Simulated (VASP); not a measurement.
A cell of CuAu (L1_0) near equilibrium:

```
AuCu
1.0
    2.83792     0.00000     0.00000
    0.00000     2.83792     0.00000
    0.00000     0.00000     3.72073
Cu Au
1 1
Direct
  0.00000   0.00000   0.00000
  0.50000   0.50000   0.50000
```

Method: PBE GGA, VASP's PBE PAW potentials (set 64) (plane waves; VASP).

```tsv
run	ΔE (meV/atom)	σxx	σyy	σzz	largest shear component, with its sign (GPa)	largest force (eV/Å)
as it is	0.0	0.94	0.94	-1.18	0.00	0.000
after one change	12.4	6.43	7.87	5.29	0.00	0.000
```
Stress is in GPa, positive when the cell is compressed.

Question: What was changed between the two runs?
(A) isotropic strain of -4.0 %
(B) biaxial strain of -2.0 % in the yz plane
(C) uniaxial strain of +2.0 % along y
(D) uniaxial strain of +3.0 % along z

Answer: B, biaxial strain of -2.0 % in the yz plane

The compound is CuAu in the L1_0 structure.
